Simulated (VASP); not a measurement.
Data:

```
CELL_PARAMETERS angstrom
      2.08422    -3.60998     0.00000
      2.08422     3.60998     0.00000
      0.00000     0.00000     5.69407
ATOMIC_POSITIONS crystal
  Mn 0.00000 0.00000 0.50000
  Mn 0.00000 0.00000 0.00000
  Sb 0.33333 0.66667 0.25000
  Sb 0.66667 0.33333 0.75000
```
Starting moments (μB, in the order of the record's atoms Mn Mn Sb Sb): 3.5 3.5 -0.1 -0.1.

All values below come from RPBE GGA, VASP's PBE PAW potentials (set 64) (plane waves; VASP 6.6.1). Settings: 520 eV cut-off, Gaussian smearing of 0.050 eV, potentials Mn_pv Sb.

Give the spin-up energies of bands 11 to 24 at the high-symmetry points, in eV from the Fermi level.

```tsv
band	Γ	M	K	A	L	H
11	-3.94	-3.66	-4.28	-3.35	-3.32	-4.40
12	-3.31	-3.38	-3.30	-3.35	-3.32	-4.40
13	-3.01	-2.98	-3.30	-3.11	-3.05	-3.11
14	-3.01	-2.80	-2.84	-3.11	-3.05	-3.11
15	-2.67	-2.64	-2.49	-2.61	-2.51	-2.61
16	-2.67	-2.51	-2.49	-2.61	-2.51	-2.61
17	-1.90	-2.40	-2.00	-2.61	-2.35	-2.33
18	-1.90	-2.30	-1.99	-2.61	-2.35	-2.33
19	-0.47	-2.04	-1.99	-0.52	-2.25	-1.79
20	0.43	-1.90	-1.88	-0.52	-2.25	-1.79
21	0.43	-1.90	-0.75	1.69	0.08	-1.78
22	2.19	-0.91	-0.75	1.69	0.08	-1.78
23	2.19	0.76	0.14	1.69	1.15	3.13
24	2.76	3.12	0.14	1.69	1.15	3.13
```

Give the spin-down energies of bands 11 to 24 at the high-symmetry points, in eV from the Fermi level.

```json
[
 {"band": "11", "Γ": "-2.49", "M": "-2.75", "K": "-3.36", "A": "-1.65", "L": "-2.06", "H": "-4.04"},
 {"band": "12", "Γ": "-0.92", "M": "-2.29", "K": "-2.30", "A": "-1.65", "L": "-2.06", "H": "-4.04"},
 {"band": "13", "Γ": "0.06", "M": "-2.24", "K": "-2.30", "A": "-1.65", "L": "-1.51", "H": "-1.16"},
 {"band": "14", "Γ": "0.06", "M": "-2.00", "K": "-1.93", "A": "-1.65", "L": "-1.51", "H": "-1.16"},
 {"band": "15", "Γ": "0.39", "M": "-1.03", "K": "-0.18", "A": "0.62", "L": "0.40", "H": "0.50"},
 {"band": "16", "Γ": "0.39", "M": "0.55", "K": "0.71", "A": "0.62", "L": "0.40", "H": "0.50"},
 {"band": "17", "Γ": "0.49", "M": "0.79", "K": "0.71", "A": "0.62", "L": "0.94", "H": "0.82"},
 {"band": "18", "Γ": "0.49", "M": "0.84", "K": "0.77", "A": "0.62", "L": "0.94", "H": "0.82"},
 {"band": "19", "Γ": "1.61", "M": "0.99", "K": "1.39", "A": "0.82", "L": "0.95", "H": "1.16"},
 {"band": "20", "Γ": "1.61", "M": "1.52", "K": "1.39", "A": "0.82", "L": "0.95", "H": "1.16"},
 {"band": "21", "Γ": "2.55", "M": "1.68", "K": "1.68", "A": "3.00", "L": "1.98", "H": "1.50"},
 {"band": "22", "Γ": "2.65", "M": "1.83", "K": "1.68", "A": "3.00", "L": "1.98", "H": "1.50"},
 {"band": "23", "Γ": "3.01", "M": "3.11", "K": "2.27", "A": "3.00", "L": "2.83", "H": "4.15"},
 {"band": "24", "Γ": "3.84", "M": "4.33", "K": "2.27", "A": "3.00", "L": "2.83", "H": "4.15"}
]
```

It has no gap at this level: it comes out as a metal or semimetal.

The compound is MnSb in the NiAs type structure. It was relaxed first.
